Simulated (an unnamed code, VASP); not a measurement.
**MoWS4 (2H-MoS2 under 2H-WS2, AB) in two plane-wave programs**

Aim: how closely do two programs agree when they are given the same cell, functional and k mesh? Of the first pair: The structure shown is the start of the unnamed-code relaxation below; VASP solves that cell, so the two are compared at the walk's first step.

Main program and level: unnamed code; plane waves, with VASP 6.6.1 beside it; LDA.

### 1. Starting point

The cell holds 6 atoms: 4 S, 1 Mo and 1 W. Its edges and angles: a = 3.180 Å, b = 3.180 Å, c = 50.438 Å, α = 90.0°, β = 90.0°, γ = 120.0°. Vacuum lies along c.

### 2. The unnamed code: relaxation, LDA

The unnamed code runs on its default PAW (the set named soft_2) files.

The two programs are compared at the cell with which this relaxation starts, whose forces are those of its first step.

input.yaml

```yaml
crystal:
  lattice:
    - [3.18, 0.0, 0.0]
    - [-1.59, 2.753960784, 0.0]
    - [0.0, 0.0, 50.4382179688]
  atoms:
    - { symbol: S, position: [0.3333333333, 0.6666666667, 0.4034638974] }
    - { symbol: Mo, position: [0.0, 0.0, 0.4358064133] }
    - { symbol: S, position: [0.3333333333, 0.6666666667, 0.4681489293] }
    - { symbol: S, position: [0.6666666667, 0.3333333333, 0.5276276365] }
    - { symbol: W, position: [0.3333333333, 0.6666666667, 0.5620818696] }
    - { symbol: S, position: [0.6666666667, 0.3333333333, 0.5965361026] }
  periodic: [true, true, false]
kpoints:
  mp_grid: { grid: [12, 12, 1] }
hamiltonian:
  xc: lda
scf:
  occupations: { method: fermi_dirac, width: 0.05 }
  convergence: { dr2_threshold: 1.0e-09 }
relax:
  f_tol: 0.004
  max_steps: 90
  cell: {}
output:
  write_potential: true
  write_density: true
  volumetric_format: npy
```

The run is started by

```
dft run input.yaml --threads 4 --pin off --max-ram 12288MiB --backend cpu --events-out ev --progress --plain --runs-dir out
```

Numbers of over 12 decimals in the logs are rounded to 6 here.

The log of the run:

```text
Warning: relax.cell: scf.convergence.dr2_threshold = 1e-9 eV is looser than the 1.54005194372e-10 eV advised for a relaxation that steers and ends on the stress (1e-10 eV for each atom of the cell: 6, times the square of relax.cell.stress_2d_tol = 0.05 N/m over 19.7 Å (the atoms' height at the walk's start and 5 Å past either face), 2.533e-2 GPa, over a crystal's default 0.05). What an SCF threshold leaves in a stress goes as its square root, and in the free energy as the threshold itself, and one threshold admits the most on a small cell: [figures from the program's tests cut] Set scf.convergence.dr2_threshold to 1.54005194372e-10 eV or tighter. [rest of the remark cut]
Engine: dft, aarch64-unknown-linux-gnu
Pseudopotentials: kind: paw
Pseudopotential: S, paw, valence charge 6, recommended cutoff 420 eV (normal), S.paw
Pseudopotential: Mo, paw, valence charge 14, recommended cutoff 420 eV (normal), Mo.paw
Pseudopotential: W, paw, valence charge 14, recommended cutoff 420 eV (normal), W.paw
Functional definition: SPW92
  exchange = slater_x
  correlation = pw_c
Crystal: 6 atoms, lattice volume = 441.718 Å³
Basis set: ecut = 420 eV, 8677 PW (Γ)
Bands: 32, of which v1, the nominal top of the filled ones, is band 26 counted from 1 (25 counted from 0)
Symmetry: 6 space group operations
Space group: P3m1 (ITA 156), of the structure as read, at distance tolerance 7.6e-5 Å
k-points: 19 of 144 (time reversal used)
Non-local potential: S, projectors of the file, l = 0: 2, l = 1: 2, l = 2: 2
Non-local potential: Mo, projectors of the file, l = 0: 3, l = 1: 2, l = 2: 2, l = 3: 1
Non-local potential: W, projectors of the file, l = 0: 3, l = 1: 2, l = 2: 2, l = 3: 1
PAW form: soft (Blöchl's): semilocal exchange-correlation on the pseudo side does not see the compensation charge
PAW frozen core: S, regenerated for the run's functional, and the local potential with it (the file was generated under x = pbe(κ = 0.804, μ = 0.219515), c = pbe(β = 0.066725))
PAW frozen core: Mo, regenerated for the run's functional, and the local potential with it (the file was generated under x = pbe(κ = 0.804, μ = 0.219515), c = pbe(β = 0.066725))
PAW frozen core: W, regenerated for the run's functional, and the local potential with it (the file was generated under x = pbe(κ = 0.804, μ = 0.219515), c = pbe(β = 0.066725))
PAW one-centre angular grid: S, 110 points (default); XC on 64 Gauss nodes
PAW one-centre angular grid: Mo, 590 points (default); XC on 64 Gauss nodes
PAW one-centre angular grid: W, 590 points (default); XC on 64 Gauss nodes
Initial density: superposition of atomic densities (neutral atoms: chi_scale 0, normalization atom), corrected by the library's trained network
Initial wavefunctions: pseudopotential atomic-orbital guess
Functional: x = slater, c = lda
SCF iter   1: F=—  HF=-18455.579319 eV  |F-HF|=—  |Δ(HF+E_count)|=         —  Δρ=4.53e-3  dr2=2.24e-1  ethr=1.77e-3  ⟨swp⟩=15.6  Hψ=4729  notcnv=0
preconditioner: auto → Resta (q_TF=auto, 1.910 Å⁻¹)  ε∞=3.0  [insulator: Δε(μ)=1.167 eV  Ē_g=7.472 eV  σ=0.050 eV  W_gap=1.00  n_scr=30 (ndim 8)  ℏωp=10.6 eV  f_vac=0.732  D(μ)=0.00/eV (n_scr^D=0)  ε∞_Penn≈3.0  vacuum switching on, ρ_ref=4.0e-3 e/Å³]
SCF iter   2: F=—  HF=-18455.590633 eV  |F-HF|=—  |Δ(HF+E_count)|=   1.13e-2  Δρ=3.76e-3  dr2=3.00e-1  ethr=4.30e-4  ⟨swp⟩=4.4  Hψ=1386  notcnv=0  defer=12
SCF iter   3: F=—  HF=-18455.560886 eV  |F-HF|=—  |Δ(HF+E_count)|=   2.97e-2  Δρ=1.73e-3  dr2=7.54e-3  ethr=4.30e-4  ⟨swp⟩=3.4  Hψ=1038  notcnv=0  defer=12
SCF iter   4: F=—  HF=-18455.563004 eV  |F-HF|=—  |Δ(HF+E_count)|=   2.12e-3  Δρ=9.81e-4  dr2=8.91e-3  ethr=1.45e-5  ⟨swp⟩=3.1  Hψ=1369  notcnv=0  defer=12
SCF iter   5: F=—  HF=-18455.562504 eV  |F-HF|=—  |Δ(HF+E_count)|=   4.99e-4  Δρ=1.93e-4  dr2=4.87e-4  ethr=1.45e-5  ⟨swp⟩=2.7  Hψ=870  notcnv=0  defer=10
SCF iter   6: F=—  HF=-18455.562487 eV  |F-HF|=—  |Δ(HF+E_count)|=   1.78e-5  Δρ=7.81e-5  dr2=1.67e-4  ethr=9.36e-7  ⟨swp⟩=3.2  Hψ=1215  notcnv=0  defer=10
SCF iter   7: F=—  HF=-18455.562481 eV  |F-HF|=—  |Δ(HF+E_count)|=   6.05e-6  Δρ=4.71e-5  dr2=5.44e-5  ethr=3.22e-7  ⟨swp⟩=2.9  Hψ=1004  notcnv=0  defer=10
SCF iter   8: F=—  HF=-18455.562474 eV  |F-HF|=—  |Δ(HF+E_count)|=   6.81e-6  Δρ=1.92e-5  dr2=4.64e-6  ethr=1.05e-7  ⟨swp⟩=2.2  Hψ=751  notcnv=0  defer=10
[...]
SCF iter   7: F=—  HF=-18456.468649 eV  |F-HF|=—  |Δ(HF+E_count)|=   6.40e-9  Δρ=6.70e-7  dr2=3.53e-9  ethr=1.04e-10  ⟨swp⟩=2.7  Hψ=956  notcnv=0
SCF iter   8: F=—  HF=-18456.468649 eV  |F-HF|=—  |Δ(HF+E_count)|=  3.24e-10  Δρ=3.53e-7  dr2=1.38e-9  ethr=1.92e-12  ⟨swp⟩=14.2  Hψ=5783  notcnv=0
SCF iter   9: F=-18456.468649 eV  HF=-18456.468649 eV  |F-HF|=3.38e-10  |Δ(HF+E_count)|=  7.64e-11  Δρ=1.97e-7  dr2=5.16e-10  ethr=1.92e-12  ⟨swp⟩=11.3  Hψ=4352  notcnv=0
SCF 5 converged in 9 iterations: F = -18456.468649 eV  dr2 = 5.16e-10
relax step   5: F+E_penalty+E_count = -18456.46864872 eV  Δ(F+E_penalty+E_count) = -6.674e-5 eV  max|allowed force component| = 3.395e-3 eV/Å  Δτ_max = 0.0028 Å  P = -0.015 N/m  Ω = 426.695 Å³  energy of the carried Pulay correction = +3.878e-4 eV  fix = [c, alpha, beta]  reactions: c -0.000 N/m  (9 SCF iters, accepted)
Initial wavefunctions: pseudopotential atomic-orbital guess (no wavefunctions were taken with the density)
iter 1 solved again at ethr=2.06e-7 eV; its pass at ethr=3.10e-3 eV (dr2=1.07e-4 eV) is discarded
SCF iter   1: F=—  HF=-18456.468374 eV  |F-HF|=—  |Δ(HF+E_count)|=         —  Δρ=1.72e-5  dr2=1.52e-7  ethr=2.06e-7  ⟨swp⟩=6.6  Hψ=8320  notcnv=0
preconditioner: auto → Resta (q_TF=auto, 1.921 Å⁻¹)  ε∞=2.7  [insulator: Δε(μ)=1.248 eV  Ē_g=8.210 eV  σ=0.050 eV  W_gap=1.00  n_scr=30 (ndim 8)  ℏωp=10.8 eV  f_vac=0.744  D(μ)=0.00/eV (n_scr^D=0)  ε∞_Penn≈2.7  vacuum switching on, ρ_ref=4.9e-3 e/Å³]
SCF iter   2: F=—  HF=-18456.468244 eV  |F-HF|=—  |Δ(HF+E_count)|=   1.30e-4  Δρ=8.77e-6  dr2=4.02e-8  ethr=2.92e-10  ⟨swp⟩=5.4  Hψ=2145  notcnv=0
SCF iter   3: F=—  HF=-18456.468244 eV  |F-HF|=—  |Δ(HF+E_count)|=   2.11e-8  Δρ=1.16e-6  dr2=4.76e-8  ethr=7.72e-11  ⟨swp⟩=3.1  Hψ=1206  notcnv=0
SCF iter   4: F=—  HF=-18456.468244 eV  |F-HF|=—  |Δ(HF+E_count)|=   4.19e-9  Δρ=3.91e-7  dr2=1.90e-9  ethr=7.72e-11  ⟨swp⟩=2.8  Hψ=961  notcnv=0
SCF iter   5: F=-18456.468244 eV  HF=-18456.468244 eV  |F-HF|=3.97e-10  |Δ(HF+E_count)|=  2.18e-10  Δρ=2.02e-7  dr2=1.27e-10  ethr=1.92e-12  ⟨swp⟩=17.5  Hψ=6093  notcnv=0
SCF 6 converged in 5 iterations: F = -18456.468244 eV  dr2 = 1.27e-10
relax step   6: F+E_penalty+E_count = -18456.46824403 eV  Δ(F+E_penalty+E_count) = +4.047e-4 eV  max|allowed force component| = 3.365e-3 eV/Å  Δτ_max = 0.0000 Å  P = -0.015 N/m  Ω = 426.695 Å³  fix = [c, alpha, beta]  reactions: c -0.000 N/m  stress off target by 1.54e-2 N/m on what of the cell is left free  SCF on the basis re-selected at this cell (its energy is not comparable with the rows above)  (5 SCF iters)
basis re-selected at this cell: Δ(F+E_penalty+E_count) = +4.047e-4 eV, ΔP = -0.000 N/m vs the last step (what re-selecting the basis moved, of the pressure what is left beyond the Pulay correction that the steps carried, after the strain that the cell walked since its last selection, with what the two solves' SCF thresholds leave and, on support functions, any second-order correction that the steps lacked; it is no m [...]
WARN: The output density's exchange-correlation potential varies sharply where the density is thin. Do not read a vacuum level from v_tot or v_xc, or from such a field of the output density. On a cell that repeats whose density bears no net charge and no dipole along the vacuum's axis use v_es (v_loc + v_h of the components); under efield.dipole_correction with no amplitude use v_es + v_field, which holds any externa [...]
SCF converged after 5 iterations
Free energy (F): -18456.468244 eV
Harris-Foulkes:  -18456.468244 eV  (|F-HF|=3.97e-10)
Internal energy: -18456.468244 eV  (E = F + TS)
E sigma→0 (E₀):  -18456.468244 eV
Entropy (-TS):   -0.000000 eV (-0.000 meV/atom)
Fermi energy:    -4.948840 eV
--- Per-component energies (eV) ---
  E_band       = -1210.870789
  E_kinetic    = 1329.747480
  E_local      = -260394.297267  (includes V_loc(G=0)·N_el)
  E_nonlocal   = 271.687313
  E_hartree    = 129352.709032
  E_xc         = -836.439162
  E_vxc        = -823.629012  (∫ρ·V_xc dr)
  E_paw        = -13674.365895  (= ΣΔE_a)
  E_vpaw       = -299.798165  (= ΣTr[D̂ρ^β])
  E_aug_tail   = -0.000045  (compensation charges beyond the density's cutoff)
  E_ewald      = 125493.121541
  E_core_change = 1.368759  (= ΣΔE_core)
  E_smearing   = -0.000000  (= −TS)
  E_closure    = -0.000000  (closes the sum)
  Σ components = -18456.468244   (vs F -18456.468244, Δ=0.00e0)
--- Forces (eV/Å), atoms counted from 1 ---
  atom   1  S     -0.00000000    -0.00000000     0.00313583
  atom   2  Mo    -0.00000000    -0.00000000     0.00141933
  atom   3  S      0.00000000    -0.00000000    -0.00265261
  atom   4  S      0.00000000    -0.00000000     0.00025645
  atom   5  W     -0.00000000     0.00000000     0.00101720
  atom   6  S      0.00000000    -0.00000000     0.00109670
  max |Σ_I F_I| component: 4.27e-3 eV/Å
--- 2D stress c σ (N/m, compression-positive) ---
       -0.015422       0.000000      -0.000000
       -0.000000      -0.015422       0.000000
       -0.000000       0.000000      -0.000000
  P = ½ c Tr σ = -0.0154 N/m
--- Band table (eV; the first three rows and the last of 19) ---
  k-point 0: bands = [... 22 lower, -7.5658, -7.4850, -6.3952, -5.5269, -3.1985, -3.1985, -2.9682, -2.9682, ... 2 higher]
  k-point 1: bands = [... 22 lower, -7.4820, -7.0730, -6.4044, -5.6826, -3.3237, -3.1933, -3.0817, -3.0750, ... 2 higher]
  k-point 2: bands = [... 22 lower, -7.5166, -7.0023, -6.5457, -6.1922, -3.7720, -3.4967, -3.3487, -3.2708, ... 2 higher]
  k-point 18: bands = [... 22 lower, -8.4363, -8.2482, -6.1090, -6.0167, -4.2791, -4.0226, -3.0997, -2.7917, ... 2 higher]
  the weakly bound empty levels are not read free of the cell's end (no_gap_told)
--- Relaxed structure (5 steps of the walk, 5 accepted, 1 SCFs on fresh bases) ---
  F+E_penalty+E_count = -18456.46824403 eV   max|allowed force component| = 3.365e-3 eV/Å   (the final SCF, on the basis selected at the relaxed cell)
  cell:  # Å, volume = 426.6950 Å³
    - [3.125458, -2.018476635636278e-18, 0]
    - [-1.562729, 2.706726, 0]
    - [0, 0, 50.4382179688]
  atoms:
    - { symbol: S, position: [0.333333, 0.666667, 0.408506] }
    - { symbol: Mo, position: [-8.35936897922749e-18, -2.46716227690889e-17, 0.439263] }
    - { symbol: S, position: [0.333333, 0.666667, 0.470031] }
    - { symbol: S, position: [0.666667, 0.333333, 0.527660] }
    - { symbol: W, position: [0.333333, 0.666667, 0.558636] }
    - { symbol: S, position: [0.666667, 0.333333, 0.589569] }
```

The job ended after 49 s (4 threads of Arm Neoverse V2, shared host; peak memory 0.79 GiB).

(Part 1 of 2 ends here.)

[Lines on the potential files, build, host, timing and source positions are cut from VASP's logs without a mark.]

[Logs are printed without paths, hosts, clocks, repeated set-up lines and the standing remarks that a program may print on its own settings, such as how far it seeks lower states.]

[Hosts, paths, dates, database ids (printed as entryN), source tags and the programs' standing remarks are cut or masked in the printed files.]

[VASP runs that did not converge can be left out without a line of their own.]
